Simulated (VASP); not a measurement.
# Interstitial C in a supercell of W, part 4 of 4

How easily does interstitial C form in W? The host is relaxed first, then a supercell is run with and without the defect.

VASP 6.6.1, plane waves and PAW; the level of theory is named at each step.

So far. Step 4 (Reference C): The run ended after 3 ionic steps, 0.007 eV below its first step, once forces and stress met EDIFFG = -0.02. Step 4 (Reference C): Energy at zero smearing: -19.26447 eV.

**5. The defect cell**

This step: PBEsol; plane waves and PAW (W, C) (VASP 6.6.1).

System of this step: W54C. The cell holds 55 atoms: 54 W and 1 C. Its edges and angles: a = 9.435 Å, b = 9.435 Å, c = 9.435 Å, α = 90.0°, β = 90.0°, γ = 90.0°. It derives from W. Nearest the centre at fractional (0.167, 0.083, 0.000): C55 at 0.00 Å, W2 at 1.76 Å, W1 at 1.76 Å, W6 at 1.76 Å, W34 at 1.76 Å, W29 at 2.83 Å, W52 at 2.83 Å, W7 at 2.83 Å.

The host is treated as a metal, since its gap is under 0.3 eV or closed. The run keeps 8 symmetry operations, which cuts the number of k-points but bars distortions that break them. The atoms relax at the host's fixed cell.

The input, INCAR:

```
SYSTEM = W54C
PREC = Normal
ENCUT = 400
EDIFF = 1E-05
NELM = 120
ISMEAR = 1
SIGMA = 0.2
LREAL = Auto
ALGO = Fast
GGA = PS
NBANDS = 208
LASPH = .TRUE.
LORBIT = 11
LWAVE = .FALSE.
LCHARG = .TRUE.
KPAR = 4
NCORE = 2
IBRION = 2
NSW = 50
ISIF = 2
EDIFFG = -0.03
POTIM = 0.4
MAXMIX = 40
ISYM = 2
```

The input, POSCAR:

```
W54C
1.0
    9.4346449506      0.0000000000      0.0000000000
    0.0000000000      9.4346449506      0.0000000000
    0.0000000000      0.0000000000      9.4346449506
W C
54 1
Direct
    0.0000000000      0.0000000000      0.0000000000
    0.3333333300      0.0000000000      0.0000000000
    0.6666666700      0.0000000000      0.0000000000
    0.0000000000      0.3333333300      0.0000000000
    0.0000000000      0.0000000000      0.3333333300
    0.1666666700      0.1666666700      0.1666666700
    0.3333333300      0.3333333300      0.0000000000
    0.3333333300      0.0000000000      0.3333333300
    0.5000000000      0.1666666700      0.1666666700
    0.6666666700      0.3333333300      0.0000000000
    0.6666666700      0.0000000000      0.3333333300
    0.8333333300      0.1666666700      0.1666666700
    0.0000000000      0.6666666700      0.0000000000
    0.0000000000      0.3333333300      0.3333333300
    0.1666666700      0.5000000000      0.1666666700
    0.3333333300      0.6666666700      0.0000000000
    0.0000000000      0.0000000000      0.6666666700
    0.1666666700      0.1666666700      0.5000000000
    0.3333333300      0.3333333300      0.3333333300
    0.5000000000      0.5000000000      0.1666666700
    0.6666666700      0.6666666700      0.0000000000
    0.3333333300      0.0000000000      0.6666666700
    0.5000000000      0.1666666700      0.5000000000
    0.6666666700      0.3333333300      0.3333333300
    0.8333333300      0.5000000000      0.1666666700
    0.6666666700      0.0000000000      0.6666666700
    0.8333333300      0.1666666700      0.5000000000
    0.0000000000      0.6666666700      0.3333333300
    0.1666666700      0.8333333300      0.1666666700
    0.0000000000      0.3333333300      0.6666666700
    0.1666666700      0.5000000000      0.5000000000
    0.3333333300      0.6666666700      0.3333333300
    0.5000000000      0.8333333300      0.1666666700
    0.1666666700      0.1666666700      0.8333333300
    0.3333333300      0.3333333300      0.6666666700
    0.5000000000      0.5000000000      0.5000000000
    0.6666666700      0.6666666700      0.3333333300
    0.8333333300      0.8333333300      0.1666666700
    0.5000000000      0.1666666700      0.8333333300
    0.6666666700      0.3333333300      0.6666666700
    0.8333333300      0.5000000000      0.5000000000
    0.8333333300      0.1666666700      0.8333333300
    0.0000000000      0.6666666700      0.6666666700
    0.1666666700      0.8333333300      0.5000000000
    0.1666666700      0.5000000000      0.8333333300
    0.3333333300      0.6666666700      0.6666666700
    0.5000000000      0.8333333300      0.5000000000
    0.5000000000      0.5000000000      0.8333333300
    0.6666666700      0.6666666700      0.6666666700
    0.8333333300      0.8333333300      0.5000000000
    0.8333333300      0.5000000000      0.8333333300
    0.1666666700      0.8333333300      0.8333333300
    0.5000000000      0.8333333300      0.8333333300
    0.8333333300      0.8333333300      0.8333333300
    0.1666666700      0.0833333300      1.0000000000
```

The input, KPOINTS:

```
Automatic mesh
0
Monkhorst-Pack
4 4 4
0 0 0
```

Potentials, in the order of the species: W and C (PBE family, release 64).

Started as:

```sh
> mpirun -np 8 vasp_std
```

The program printed:

```text
[banner, memory and clock lines left out]
running    8 mpi-ranks, on    1 nodes
 distrk:  each k-point on    2 cores,    4 groups
 distr:  one band on    2 cores,    1 groups

 POSCAR found type information on POSCAR W C
 POSCAR found :  2 types and      55 ions
 [... a notice as in an earlier step ...]

 LDA part: xc-table for (Slater+PW92), standard interpolation
 POSCAR, INCAR and KPOINTS ok, starting setup
 FFT: planning ... GRIDC
 FFT: planning ... GRID_SOFT
 FFT: planning ... GRID
 WAVECAR not read
 entering main loop
       N       E                     dE             d eps       ncg     rms          rms(c)
DAV:   1     0.994073325138E+03    0.99407E+03   -0.12383E+05  2504   0.115E+03
DAV:   2    -0.601461261664E+03   -0.15955E+04   -0.15063E+04  2880   0.320E+02
DAV:   3    -0.788038878463E+03   -0.18658E+03   -0.17973E+03  3768   0.758E+01
DAV:   4    -0.795302005419E+03   -0.72631E+01   -0.71102E+01  3304   0.159E+01
DAV:   5    -0.795628843771E+03   -0.32684E+00   -0.32358E+00  3888   0.329E+00    0.169E+02
RMM:   6    -0.762458804035E+03    0.33170E+02   -0.47804E+01  2541   0.126E+01    0.732E+01
RMM:   7    -0.757026456814E+03    0.54323E+01   -0.52244E+01  2571   0.130E+01    0.178E+01
RMM:   8    -0.751247182142E+03    0.57793E+01   -0.13157E+01  2520   0.867E+00    0.137E+01
RMM:   9    -0.751599669122E+03   -0.35249E+00   -0.56340E+00  2759   0.364E+00    0.373E+00
RMM:  10    -0.751625183595E+03   -0.25514E-01   -0.90174E-01  2918   0.191E+00    0.540E+00
RMM:  11    -0.751645414373E+03   -0.20231E-01   -0.23920E-01  2659   0.853E-01    0.179E+00
RMM:  12    -0.751622268711E+03    0.23146E-01   -0.12658E-01  2977   0.564E-01    0.830E-01
RMM:  13    -0.751625130528E+03   -0.28618E-02   -0.46635E-02  3511   0.265E-01    0.780E-01
RMM:  14    -0.751625272673E+03   -0.14214E-03   -0.49201E-03  3109   0.910E-02    0.457E-01
RMM:  15    -0.751625382678E+03   -0.11001E-03   -0.12279E-03  3266   0.421E-02    0.305E-01
RMM:  16    -0.751625377616E+03    0.50616E-05   -0.17440E-04  2728   0.192E-02    0.162E-01
RMM:  17    -0.751625376262E+03    0.13546E-05   -0.65582E-05  2069   0.125E-02
   1 F= -.75162538E+03 E0= -.75160735E+03  d E =-.751625E+03
 curvature:   0.00 expect dE= 0.000E+00 dE for cont linesearch  0.000E+00
 trial: gam= 0.00000 g(F)=  0.157E+02 g(S)=  0.000E+00 ort = 0.000E+00 (trialstep = 0.100E+01)
 search vector abs. value=  0.157E+02
 bond charge predicted
       N       E                     dE             d eps       ncg     rms          rms(c)
DAV:   1    -0.751195818930E+03    0.42956E+00   -0.13842E+03  2496   0.644E+01    0.125E+01
RMM:   2    -0.752743029769E+03   -0.15472E+01   -0.53132E+01  2614   0.158E+01    0.198E+01
RMM:   3    -0.753897431087E+03   -0.11544E+01   -0.14856E+01  3175   0.707E+00    0.106E+01
RMM:   4    -0.753362063936E+03    0.53537E+00   -0.31223E+00  2740   0.294E+00    0.125E+01
RMM:   5    -0.753465154061E+03   -0.10309E+00   -0.92769E-01  2977   0.174E+00    0.862E+00
RMM:   6    -0.753315974691E+03    0.14918E+00   -0.76121E-01  2669   0.156E+00    0.579E+00
RMM:   7    -0.753323082371E+03   -0.71077E-02   -0.26547E-01  3445   0.859E-01    0.476E+00
RMM:   8    -0.753311984919E+03    0.11097E-01   -0.51787E-02  3276   0.284E-01    0.296E+00
RMM:   9    -0.753307340566E+03    0.46444E-02   -0.18585E-02  3246   0.180E-01    0.206E+00
RMM:  10    -0.753304435697E+03    0.29049E-02   -0.10991E-02  3172   0.137E-01    0.134E+00
RMM:  11    -0.753303578578E+03    0.85712E-03   -0.43505E-03  3429   0.799E-02    0.835E-01
RMM:  12    -0.753302984615E+03    0.59396E-03   -0.16495E-03  3186   0.487E-02    0.551E-01
RMM:  13    -0.753302864256E+03    0.12036E-03   -0.85108E-04  3217   0.357E-02    0.318E-01
RMM:  14    -0.753302857298E+03    0.69579E-05   -0.20641E-04  2852   0.186E-02    0.159E-01
RMM:  15    -0.753302852174E+03    0.51242E-05   -0.35376E-05  1826   0.853E-03
   2 F= -.75330285E+03 E0= -.75330509E+03  d E =-.167748E+01
[... from here on, the cycles between the ionic steps are left out ...]
   3 F= -.75531702E+03 E0= -.75530217E+03  d E =-.369165E+01
   4 F= -.75531714E+03 E0= -.75530255E+03  d E =-.369176E+01
   5 F= -.75561462E+03 E0= -.75560093E+03  d E =-.297479E+00
   6 F= -.75564318E+03 E0= -.75563001E+03  d E =-.326038E+00
   7 F= -.75570072E+03 E0= -.75568583E+03  d E =-.575426E-01
   8 F= -.75571139E+03 E0= -.75569555E+03  d E =-.682117E-01
   9 F= -.75572627E+03 E0= -.75571047E+03  d E =-.148843E-01
  10 F= -.75572744E+03 E0= -.75571166E+03  d E =-.160532E-01
  11 F= -.75572746E+03 E0= -.75571168E+03  d E =-.160713E-01
 curvature:  -0.93 expect dE=-0.131E-02 dE for cont linesearch -0.672E-08
 trial: gam= 0.10268 g(F)=  0.142E-02 g(S)=  0.000E+00 ort = 0.136E-04 (trialstep = 0.118E+01)
 search vector abs. value=  0.169E-02
 bond charge predicted
       N       E                     dE             d eps       ncg     rms          rms(c)
DAV:   1    -0.755728238428E+03   -0.78183E-03   -0.23282E-01  2592   0.862E-01    0.769E-02
RMM:   2    -0.755728292732E+03   -0.54304E-04   -0.21651E-03  2591   0.108E-01    0.827E-02
RMM:   3    -0.755728355900E+03   -0.63169E-04   -0.92145E-04  3222   0.402E-02    0.596E-02
RMM:   4    -0.755728356383E+03   -0.48243E-06   -0.18513E-04  2678   0.212E-02    0.267E-02
RMM:   5    -0.755728354314E+03    0.20682E-05   -0.59057E-05  2076   0.126E-02
  12 F= -.75572835E+03 E0= -.75571245E+03  d E =-.895757E-03
 trial-energy change:   -0.000896  1 .order   -0.000791   -0.001674    0.000092
 step:   1.1318(harm=  1.1162)  dis= 0.00149  next Energy=  -755.728356 (dE=-0.898E-03)
 reached required accuracy - stopping structural energy minimisation
```

Wall time 6.3 min (8 MPI ranks of Intel Xeon 6975P-C (Granite Rapids), shared host); peak memory 3.5 GiB.

Parts of OUTCAR (step 5):

```text
   k-points           NKPTS =      6   k-points in BZ     NKDIM =      6   number of bands    NBANDS=    208

   NELECT =     328.0000    total number of electrons

 E-fermi :   7.9650

 k-point     1 :       0.1250    0.1250    0.1250
  band No.  band energies     occupation
    ...
    164       7.8627      1.75274
    165       7.9291      1.29910
    166       7.9378      1.22827
    167       7.9927      0.76827
    168       8.0116      0.61715
    169       8.0359      0.43989
    170       8.0584      0.29732
    171       8.1253      0.01930
    172       8.1487     -0.02887
    173       8.2291     -0.06846
    ...

  Total       22.6794775      8.4495745     22.6794775      0.0000000      0.0000000      0.0000000
  in kB       43.2680122     16.1201374     43.2680122      0.0000000      0.0000000      0.0000000
  external PRESSURE =      34.2187206 kB  Pullay stress =       0.0000000 kB

 POSITION                                       TOTAL-FORCE (eV/Angst)
 -----------------------------------------------------------------------------------
      9.19863      9.41154      0.00000         0.002364      0.006077     -0.000000
      3.38090      9.41154      0.00000        -0.002364      0.006077     -0.000000
      6.28976      0.00440      0.00000         0.000000     -0.000221     -0.000000
      0.00433      3.12891      0.00000        -0.005810      0.005601     -0.000000
      9.40779      9.41989      3.16272        -0.007066     -0.011783     -0.000512
      1.57244      1.59555      1.80846         0.000000     -0.006077     -0.002364
      3.14055      3.12891      0.00000         0.005810      0.005601     -0.000000
      3.17173      9.41989      3.16272         0.007066     -0.011783     -0.000512
      4.73516      1.58720      1.59929        -0.000512      0.011783      0.007066
      6.28976      3.15110      0.00000         0.000000      0.017193     -0.000000
      6.28976      0.00090      3.15145         0.000000     -0.004343     -0.001590
      7.84437      1.58720      1.59929         0.000512      0.011783      0.007066
      9.43264      6.28957      0.00000         0.001260      0.007999     -0.000000
      9.40971      3.18171      3.17563        -0.008034     -0.001152      0.008409
      1.57244      4.71752      1.57445         0.000000     -0.007999     -0.001260
      3.14689      6.28957      0.00000        -0.001260      0.007999     -0.000000
      9.40779      9.41989      6.27193        -0.007066     -0.011783      0.000512
      1.57244      1.56804      4.71732         0.000000      0.000221     -0.000000
      3.16981      3.18171      3.17563         0.008034     -0.001152      0.008409
      4.71182      4.70717      1.56689         0.006038     -0.000971      0.009770
      6.28976      6.27648      0.00000         0.000000      0.011070     -0.000000
      3.17173      9.41989      6.27193         0.007066     -0.011783      0.000512
      4.72389      1.57154      4.71732        -0.001590      0.004343     -0.000000
      6.28976      3.15756      3.14902         0.000000      0.009114      0.003448
[...]
-----------------------------------------------------------------------------------
    total drift:                                0.000005     -0.000009     -0.000000

  FREE ENERGIE OF THE ION-ELECTRON SYSTEM (eV)
  ---------------------------------------------------
  free  energy   TOTEN  =      -755.7283543145 eV

  energy  without entropy=     -755.6806455658  energy(sigma->0) =     -755.71245140

[... 5 parts as in an earlier step ...]

[... 12 further parts left out ...]
```

The run keeps the 8 symmetry operations of its start, so it cannot find a distortion of lower symmetry.

The steps of the relaxation:

```csv
step,energy less that of the first step (eV),largest force (eV/Å)
1,0.0000,9.9201
2,-1.6775,5.3533
3,-3.6916,0.9627
4,-3.6918,0.9895
5,-3.9892,0.5053
6,-4.0178,0.3570
7,-4.0753,0.1870
8,-4.0860,0.2244
9,-4.1009,0.0478
10,-4.1021,0.0429
11,-4.1021,0.0493
12,-4.1030,0.0172
```

The atoms that moved most (Å):

```csv
atom,dx,dy,dz,length
W2,0.236,-0.023,0.000,0.237
W6,0.000,0.023,0.236,0.237
W1,-0.236,-0.023,0.000,0.237
W34,0.000,0.023,-0.236,0.237
W19,0.025,0.037,0.031,0.054
W14,-0.025,0.037,0.031,0.054
W35,0.025,0.037,-0.031,0.054
W30,-0.025,0.037,-0.031,0.054
```

Numbers from this step:

```
electronic cycles       : 98
electrons               : 328
free energy (TOTEN)     : -755.7284 eV
energy at zero smearing : -755.7125 eV
Fermi energy            : 7.965 eV
metallic                : yes
```

Valence density in the bc plane at fractional x = 0.167, through the centre, with atoms of W and C within 0.45 Å of it. It is the smooth field of the valence electrons, not physical close to the nuclei.

Values in e/Å³, 13 rows by 16 columns, each cell a mean:
```
0.8 1.4 0.9 0.3 0.3 0.3 0.3 0.3 0.3 0.3 0.3 0.3 0.3 0.3 0.3 0.3
0.3 0.5 0.6 0.5 0.3 0.3 0.4 0.6 0.6 0.4 0.3 0.3 0.5 0.6 0.5 0.3
0.3 0.4 0.7 0.7 0.4 0.3 0.4 0.6 0.6 0.4 0.3 0.3 0.5 0.6 0.5 0.3
0.3 0.4 0.5 0.5 0.4 0.3 0.3 0.3 0.3 0.3 0.3 0.3 0.3 0.3 0.3 0.3
0.3 0.3 0.3 0.3 0.3 0.3 0.3 0.3 0.3 0.3 0.3 0.3 0.3 0.3 0.3 0.3
0.3 0.4 0.5 0.5 0.3 0.3 0.3 0.5 0.5 0.4 0.3 0.3 0.5 0.5 0.5 0.3
0.3 0.4 0.7 0.6 0.4 0.3 0.3 0.6 0.7 0.4 0.3 0.3 0.5 0.8 0.5 0.3
0.3 0.4 0.5 0.4 0.3 0.3 0.3 0.4 0.4 0.4 0.3 0.3 0.4 0.4 0.4 0.3
0.3 0.3 0.3 0.3 0.3 0.3 0.3 0.3 0.3 0.3 0.3 0.3 0.3 0.3 0.3 0.3
0.3 0.4 0.6 0.6 0.4 0.3 0.3 0.4 0.4 0.4 0.3 0.3 0.4 0.4 0.4 0.3
0.3 0.4 0.7 0.7 0.4 0.3 0.3 0.6 0.7 0.4 0.3 0.3 0.5 0.7 0.5 0.3
0.4 0.7 0.7 0.5 0.3 0.3 0.4 0.5 0.5 0.4 0.3 0.3 0.5 0.5 0.5 0.3
0.9 1.5 1.0 0.3 0.2 0.3 0.3 0.3 0.3 0.3 0.3 0.3 0.3 0.3 0.2 0.3
```
Columns run along b (9.4 Å), rows up along c (9.4 Å). Atoms in or near the plane, at fractional coordinates: W at (0.17, 0.19), W at (0.50, 0.17), W at (0.17, 0.50), W at (0.84, 0.17), W at (0.50, 0.50), W at (0.17, 0.81), W at (0.83, 0.50), W at (0.50, 0.83), W at (0.84, 0.83), C at (0.08, 0.00).

The run ended after 12 ionic steps, 4.103 eV below its first step, once the forces on the free atoms met EDIFFG = -0.03.

C is held at its start by the symmetry kept, and its nearest atoms are 4 W at 1.98 Å.

**6. Formation energies**

This step: point defect, PBEsol; plane waves and PAW (VASP 6.6.1).

Derived from the runs above.

This step gave:

| Item | Value |
| --- | --- |
| formation energy of the neutral defect | 3.629 eV |

Formation energy:

```csv
formation energy (eV),largest move (Å)
3.629,0.2371
```

E_f is E(defect cell) less E(perfect cell), corrected for the atoms exchanged with their references.

References, in eV an atom: C -9.632 (crystal Fd-3m) and W -13.884 (the host). They were run at the supercell's cutoff and functional, without U, and count each element from its own phase.

**7. Results**

- formation energy at charge 0: 3.629 eV

**Reading.** Interstitial C costs 3.63 eV at the one site run, which need not be the lowest, with every exchanged atom at the energy of its element. C is held at its start by the symmetry kept, and its nearest atoms are 4 W at 1.98 Å. With metallic smearing the value can move by tenths of an eV with the k mesh. The supercell of 54 atoms is small, so interactions between images remain.

[Lines on the potential files, build, host, timing and source positions are cut from VASP's logs without a mark.]

[Logs are printed without paths, hosts, clocks, repeated set-up lines and the standing remarks that a program may print on its own settings, such as how far it seeks lower states.]

[Hosts, paths, dates, database ids (printed as entryN), source tags and the programs' standing remarks are cut or masked in the printed files.]

[Runs that stopped without an error message from VASP are left out.]

[In band tables of VASP the shares of atoms and orbitals are scaled to a sum of 1 inside the atoms' spheres.]
